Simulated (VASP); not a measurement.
Ga2PN, 4 atoms in the cell. It takes space group P4/mmm (No. 123, tetragonal). The conventional cell has a = 3.117 Å, b = 3.117 Å, c = 6.217 Å, α = 90.00°, β = 90.00°, γ = 90.00°. Around Ga (site symmetry 4mm) lie 4 P at 2.67 Å and 4 N at 2.73 Å and 1 Ga at 3.01 Å. P (site symmetry 4/mmm) is surrounded by 8 Ga at 2.67 Å. Around N (site symmetry 4/mmm) lie 8 Ga at 2.73 Å and 2 P at 3.11 Å and 4 N at 3.12 Å. The cell was built by a generator and needn't be a form met in nature.

- Program: VASP 6.6.1
- Task: relaxation of cell and atoms
- Functional: PBE
- Potentials or basis: VASP PAW PBE potentials, release 64 (Ga_d, P, N)
- Cutoff: 520 eV
- k mesh: 5 × 5 × 3
- Occupations: gaussian, width 0.15 eV
- Spin: no spin polarisation
- Further INCAR settings: PREC = Normal; ALGO = Fast; EDIFF = 0.0001; IBRION = 2; EDIFFG = -0.08; NSW = 24; ISIF = 3

Potentials or basis: VASP PAW PBE potentials, release 64 (Ga_d, P, N).

Run with:

```bash
$ cat potpaw_PBE.64/Ga_d/POTCAR potpaw_PBE.64/P/POTCAR potpaw_PBE.64/N/POTCAR > POTCAR
$ mpirun -np 2 vasp_std > vasp.out
```

Hardware: 2 MPI ranks on Intel(R) Xeon(R) Platinum 8375C CPU @ 2.90GHz (Ice Lake), with other jobs on the host.

Q: Estimate the wall time of this run.

A: It took 24 s on 2 MPI ranks on Intel(R) Xeon(R) Platinum 8375C CPU @ 2.90GHz (Ice Lake), on a shared host, peak memory 0.15 GiB a rank. Counts: scf iterations 68, k points 12, ion steps 9.
